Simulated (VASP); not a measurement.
# Ti (space group Im-3m): computed properties

Calculation: r2SCAN+rVV10, VASP's PBE PAW potentials (set 64) (plane waves; VASP).

- space group = Im-3m (229)
- cell = a = b = c = 3.243 Å, α = β = γ = 90.00°
- volume per atom = 17.05 Å³/atom
- band gap (over mesh and band path) = none (metal, semimetal or under 0.01 eV)
- band gap with spin-orbit coupling = none (metallic)
- density = 4.66 g/cm³

Ti is modelled in the cubic space group Im-3m (No. 229), the bcc (W type) structure, Pearson symbol cI2. Cell: a = 3.243 Å, b = 3.243 Å, c = 3.243 Å, α = 90.00°, β = 90.00°, γ = 90.00°. Ti on 2a has 8 Ti at 2.808 Å and 6 Ti at 3.243 Å. (Neighbours: up to the widest gap in distance over summed covalent radii, below 1.35, at either atom.)
(The calculation used a cell of 1 atom; values per cell refer to that cell.)

The structure comes from a measured Ti entry (Im-3m) of the Crystallography Open Database, whose conditions weren't checked. It was relaxed first. Symmetry was kept, so distortions that lower it aren't found. This is the high-temperature β phase of Ti: at room temperature Ti is hcp, and the static bcc lattice is unstable to such distortions.
